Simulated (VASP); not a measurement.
Output of a VASP run:

**OUTCAR**
```
 ion  position               nearest neighbor table
   1  0.250  0.250  0.250-
   2  0.750  0.750  0.750-
   3  0.000  0.000  0.000-
  LATTYP: Found a face centered cubic cell.
 ALAT       =     6.5226465610
 Subroutine PRICEL returns:
 Original cell was already a primitive cell.
 Subroutine GETGRP returns: Found 48 space group operations
The static configuration has the point symmetry O_h .
The dynamic configuration has the point symmetry O_h .
 Subroutine INISYM returns: Found 48 space group operations
 Subroutine IBZKPT returns following result:
 Found     10 irreducible k-points:

 Following reciprocal coordinates:
            Coordinates               Weight
  0.000000  0.000000  0.000000      1.000000
  0.200000  0.000000  0.000000      8.000000
  0.400000  0.000000  0.000000      8.000000
  0.200000  0.200000  0.000000      6.000000
  0.400000  0.200000  0.000000     24.000000
 -0.400000  0.200000  0.000000     24.000000
 -0.200000  0.200000  0.000000     12.000000
  0.400000  0.400000  0.000000      6.000000
 -0.400000  0.400000  0.000000     12.000000
 -0.400000  0.400000  0.200000     24.000000
   k-points           NKPTS =     10   k-points in BZ     NKDIM =     10   number of bands    NBANDS=     14
   number of dos      NEDOS =    301   number of ions     NIONS =      3
   total plane-waves  NPLWV =  46656
   dimension x,y,z NGX =    36 NGY =   36 NGZ =   36
   dimension x,y,z NGXF=    72 NGYF=   72 NGZF=   72
   ions per type =               2   1
   PREC   = accura    normal or accurate (medium, high low for compatibility)
   ISTART =      0    job   : 0-new  1-cont  2-samecut
   ICHARG =      2    charge: 1-file 2-atom 10-const
   ISPIN  =      1    spin polarized calculation?
   LNONCOLLINEAR =      F non collinear calculations
   LSORBIT =      F    spin-orbit coupling
   INIWAV =      1    electr: 0-lowe 1-rand  2-diag
   ENCUT  =  520.0 eV  38.22 Ry    6.18 a.u.   8.58  8.58  8.58*2*pi/ulx,y,z
   NELM   =    100;   NELMIN=  2; NELMDL= -5     # of ELM steps
   EDIFF  = 0.1E-05   stopping-criterion for ELM
   LREAL  =      F    real-space projection
   NLSPLINE    = F    spline interpolate recip. space projectors
   LMAXMIX     =    2 max onsite mixed and CHGCAR
   VOSKOWN=      0    Vosko Wilk Nusair interpolation
   EDIFFG = -.2E-01   stopping-criterion for IOM
   NSW    =     60    number of steps for IOM
   NBLOCK =      1;   KBLOCK =     60    inner block; outer block
   IBRION =      2    ionic relax: 0-MD 1-quasi-New 2-CG
   NFREE  =      1    steps in history (QN), initial steepest desc. (CG)
   ISIF   =      3    stress and relaxation
   ISYM   =      2    0-nonsym 1-usesym 2-fastsym
   TEIN   =    0.0    initial temperature
   TEBEG  =    0.0;   TEEND  =   0.0 temperature during run
   SMASS  =  -3.00    Nose mass-parameter (am)
   PSTRESS=    0.0 pullay stress
   NELECT =      20.0000    total number of electrons
   EFERMI =   0.00;   METHOD = LEGACY
   ISMEAR =     0;   SIGMA  =   0.05  broadening in eV -4-tet -1-fermi 0-gaus
   IALGO  =     38    algorithm
   LDIAG  =      T    sub-space diagonalisation (order eigenvalues)
   IMIX   =      4    mixing-type and parameters
     AMIX     =   0.40;   BMIX     =  1.00
     AMIX_MAG =   1.60;   BMIX_MAG =  1.00
     AMIN     =   0.10
   METAGGA = R2SCAN    functional components
   VOSKOWN =     0    Vosko Wilk Nusair interpolation
   LHFCALC =     F    Hartree Fock is set to
   LHFONE  =     F    Hartree Fock one center treatment
   AEXX    =    0.0000 exact exchange contribution
   LUSE_VDW   =     T    switch on vdW DFT
   IVDW    =     0    specifies the selected vdW correction
   LEPSILON=     F    determine dielectric tensor
   LRPA    =     F    only Hartree local field effects (RPA)
  energy-cutoff  :      520.00
  volume of cell :       69.38
      direct lattice vectors                 reciprocal lattice vectors
     0.000000000  3.261323281  3.261323281    -0.153312002  0.153312002  0.153312002
...
```

### OSZICAR
```
...
DAV:  15    -0.182423504457E+02    0.16222E-02   -0.21892E-04   286   0.188E-01    0.323E-01
DAV:  16    -0.182525019511E+02   -0.10152E-01   -0.14448E-02   280   0.157E+00    0.629E-02
DAV:  17    -0.182564946180E+02   -0.39927E-02   -0.23928E-03   280   0.578E-01    0.441E-02
DAV:  18    -0.182566394220E+02   -0.14480E-03   -0.23703E-04   280   0.200E-01    0.848E-02
DAV:  19    -0.182567024943E+02   -0.63072E-04   -0.12019E-04   292   0.148E-01    0.967E-02
DAV:  20    -0.182569208879E+02   -0.21839E-03   -0.74901E-05   280   0.136E-01    0.541E-02
DAV:  21    -0.182569447967E+02   -0.23909E-04   -0.16665E-05   304   0.311E-02    0.255E-02
DAV:  22    -0.182569425073E+02    0.22894E-05   -0.20873E-06   256   0.162E-02    0.193E-02
DAV:  23    -0.182569367370E+02    0.57704E-05   -0.92395E-07   212   0.102E-02    0.157E-02
DAV:  24    -0.182569320350E+02    0.47020E-05   -0.51173E-06   304   0.143E-02    0.240E-03
DAV:  25    -0.182569365148E+02   -0.44798E-05   -0.87268E-07   200   0.118E-02    0.473E-03
DAV:  26    -0.182569331811E+02    0.33337E-05   -0.15296E-07   140   0.455E-03    0.375E-03
DAV:  27    -0.182569307784E+02    0.24027E-05   -0.38752E-08   140   0.314E-03    0.274E-03
DAV:  28    -0.182569299089E+02    0.86949E-06   -0.18668E-08   140   0.178E-03
   1 F= -.18256930E+02 E0= -.18256930E+02  d E =-.182569E+02
       N       E                     dE             d eps       ncg     rms          rms(c)
DAV:   1    -0.182787559304E+02   -0.21825E-01   -0.52802E-01   340   0.130E+01    0.970E-01
DAV:   2    -0.182635206619E+02    0.15235E-01   -0.20974E-02   334   0.195E+00    0.461E-01
DAV:   3    -0.182598193208E+02    0.37013E-02   -0.67788E-03   340   0.114E+00    0.199E-01
DAV:   4    -0.182596731699E+02    0.14615E-03   -0.11145E-03   280   0.350E-01    0.119E-01
DAV:   5    -0.182588443906E+02    0.82878E-03   -0.15257E-03   280   0.453E-01    0.754E-02
DAV:   6    -0.182598747558E+02   -0.10304E-02   -0.90445E-04   280   0.319E-01    0.130E-02
DAV:   7    -0.182598993941E+02   -0.24638E-04   -0.23658E-05   280   0.526E-02    0.715E-03
DAV:   8    -0.182598967232E+02    0.26709E-05   -0.41452E-07   242   0.961E-03    0.731E-03
DAV:   9    -0.182599060281E+02   -0.93048E-05   -0.17768E-06   248   0.158E-02    0.451E-03
DAV:  10    -0.182599151914E+02   -0.91634E-05   -0.24537E-06   272   0.232E-02    0.193E-03
DAV:  11    -0.182599168558E+02   -0.16644E-05   -0.19737E-07   158   0.664E-03    0.132E-03
DAV:  12    -0.182599153954E+02    0.14604E-05   -0.13320E-07   140   0.484E-03    0.521E-04
DAV:  13    -0.182599154296E+02   -0.34251E-07   -0.18863E-08   140   0.172E-03
   2 F= -.18259915E+02 E0= -.18259915E+02  d E =-.298552E-02
       N       E                     dE             d eps       ncg     rms          rms(c)
DAV:   1    -0.182609333371E+02   -0.10179E-02   -0.22863E-02   340   0.274E+00    0.200E-01
DAV:   2    -0.182603091069E+02    0.62423E-03   -0.89469E-04   334   0.406E-01    0.957E-02
DAV:   3    -0.182601804102E+02    0.12870E-03   -0.29107E-04   340   0.238E-01    0.405E-02
DAV:   4    -0.182601740666E+02    0.63436E-05   -0.46775E-05   280   0.720E-02    0.242E-02
DAV:   5    -0.182601530892E+02    0.20977E-04   -0.64660E-05   280   0.944E-02    0.152E-02
DAV:   6    -0.182601967269E+02   -0.43638E-04   -0.38081E-05   280   0.662E-02    0.270E-03
DAV:   7    -0.182602005292E+02   -0.38023E-05   -0.96435E-07   200   0.109E-02    0.150E-03
DAV:   8    -0.182602005033E+02    0.25887E-07   -0.43707E-08   140   0.363E-03
   3 F= -.18260201E+02 E0= -.18260201E+02  d E =-.327059E-02
```

OUTCAR:
```
------------------------ aborting loop because EDIFF is reached ----------------------------------------
  FORCE on cell =-STRESS in cart. coord.  units (eV):
  Direction    XX          YY          ZZ          XY          YZ          ZX
  --------------------------------------------------------------------------------------
  Total       -0.0474513     -0.0474513     -0.0474513      0.0000000      0.0000000     -0.0000000
  in kB       -1.1140543     -1.1140543     -1.1140543      0.0000000      0.0000000     -0.0000000
  external PRESSURE =      -1.1140543 kB  Pullay stress =       0.0000000 kB
  volume of cell :       68.24
      direct lattice vectors                 reciprocal lattice vectors
    -0.000000000  3.243451878  3.243451878    -0.154156750  0.154156750  0.154156750
     3.243451878  0.000000000  3.243451878     0.154156750 -0.154156750  0.154156750
     3.243451878  3.243451878  0.000000000     0.154156750  0.154156750 -0.154156750
 POSITION                                       TOTAL-FORCE (eV/Angst)
 -----------------------------------------------------------------------------------
      1.62173      1.62173      1.62173         0.000000     -0.000000      0.000000
      4.86518      4.86518      4.86518        -0.000000      0.000000     -0.000000
      0.00000      0.00000      0.00000        -0.000000     -0.000000      0.000000
 -----------------------------------------------------------------------------------
    total drift:                                0.000000      0.000000      0.000000
  FREE ENERGIE OF THE ION-ELECTRON SYSTEM (eV)
  ---------------------------------------------------
  free  energy   TOTEN  =       -18.2602005033 eV

  energy  without entropy=      -18.2602005033  energy(sigma->0) =      -18.26020050

 reached required accuracy - stopping structural energy minimisation
```
(Selected blocks of OUTCAR.)

POSCAR:
```
Na2S
1
   -0.0000000000     3.2613232805     3.2613232805
    3.2613232805    -0.0000000000     3.2613232805
    3.2613232805     3.2613232805     0.0000000000
Na S
2 1
Direct
  0.2500000000   0.2500000000   0.2500000000
  0.7500000000   0.7500000000   0.7500000000
  0.0000000000   1.0000000000   0.0000000000
```

### Question
Write an INCAR and KPOINTS that could have produced this output.

### Answer
One answer among several that fit: the input of the run itself, r2SCAN+rVV10, plane waves, VASP's PBE PAW potentials (set 64).

### KPOINTS
```
Automatic
0
G
 5 5 5
```

INCAR:
```
! general
SYSTEM   = Na2S
PREC     = Accurate
ENCUT    = 520
LREAL    = .FALSE.
LASPH    = .TRUE.

! electronic loop
EDIFF    = 1E-6
NELM     = 100
ALGO     = Normal
LMIXTAU  = .TRUE.

! smearing
ISMEAR   = 0
SIGMA    = 0.05

! functional
METAGGA  = R2SCAN
LUSE_VDW = .TRUE.
BPARAM   = 11.95
CPARAM   = 0.0093

! ions
IBRION   = 2
NSW      = 60
ISIF     = 3
EDIFFG   = -0.02

! output
LWAVE    = .FALSE.
LCHARG   = .FALSE.
```

POTCAR, in this order: Na_pv S (PBE.64 set). Program: vasp_std.

The compound is Na2S in the antifluorite structure. This run relaxes it. Symmetry was kept, so distortions that lower it aren't found. The start is the result of an earlier pass.
